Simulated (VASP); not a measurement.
VASP runs on Eu (space group Im-3m) share one base input (PBE GGA, plane waves, VASP's PBE PAW potentials (set 64)) and change the settings named in each case.

### INCAR
```
! general
SYSTEM =Eu
PREC   =Accurate
ENCUT  =300   ! plane-wave cut-off (eV)
LREAL  =F   ! projection in real space or not
LASPH  =T

! electronic loop
EDIFF  =1E-6   ! SCF stop (eV)
NELM   =100   ! most electronic steps
ALGO   =Normal
LMAXMIX=6   ! l cut-off of mixed one-centre charges

! smearing
ISMEAR =0   ! Gaussian
SIGMA  =0.272

! functional
GGA    =PE   ! PBE

! spin
ISPIN  =2

! ions
ISIF   =2   ! forces and stress, cell fixed

! output
LWAVE  =F
LCHARG =F
LORBIT =11
```

**KPOINTS**
```
Automatic mesh
0
Gamma
9 9 9
0 0 0
```

File POSCAR:
```
Eu
3.8175870
 -0.5773503001   0.5773503001   0.5773503001
  0.5773503001  -0.5773503001   0.5773503001
  0.5773503001   0.5773503001  -0.5773503001
Eu
1
direct
  0.0000000000   0.0000000000   0.0000000000
```

POTCAR, in this order: Eu (PBE.64 set). Program: vasp_std. The INCAR's line for the spin-polarised start is left out here.

| change | E (eV/atom) | P (GPa) | moment (μB) | −TS (eV) |
|---|---|---|---|---|
| base run | -11.3670 | -2.31 | 7.30 | -0.0810 |
| KPOINTS 1×1×1 Γ-centred mesh | -15.4266 | 4.69 | 7.00 | -0.0019 |
| KPOINTS 2×2×2 Γ-centred mesh | -11.9749 | -9.71 | 6.80 | -0.1009 |
| KPOINTS 3×3×3 Γ-centred mesh | -11.3237 | -2.27 | 7.98 | -0.0937 |
| KPOINTS 4×4×4 Γ-centred mesh | -11.3686 | -1.76 | 7.27 | -0.0831 |
| KPOINTS 5×5×5 Γ-centred mesh | -11.3752 | -2.38 | 7.24 | -0.0695 |
| KPOINTS 6×6×6 Γ-centred mesh | -11.3707 | -2.25 | 7.36 | -0.0799 |
| KPOINTS 7×7×7 Γ-centred mesh | -11.3646 | -2.24 | 7.34 | -0.0842 |
| KPOINTS 10×10×10 Γ-centred mesh | -11.3674 | -2.33 | 7.32 | -0.0807 |
| KPOINTS 12×12×12 Γ-centred mesh | -11.3669 | -2.30 | 7.32 | -0.0815 |
| KPOINTS 14×14×14 Γ-centred mesh | -11.3671 | -2.27 | 7.31 | -0.0814 |
| KPOINTS 17×17×17 Γ-centred mesh | -11.3671 | -2.28 | 7.31 | -0.0811 |
| KPOINTS 21×21×21 Γ-centred mesh | -11.3671 | -2.29 | 7.31 | -0.0812 |
 Energies of different potentials or functionals have different zeros. At this cut-off the stress carries a Pulay error, which pulls relaxed volumes low. The one-atom cell allows only ferromagnetic order, while real Eu orders in a spin spiral at low temperature. The 4f electrons are in the valence and carry no Hubbard U.

The structure comes from a computed database's Eu entry; how it stands against other phases isn't given here. The cell was not relaxed at this level.
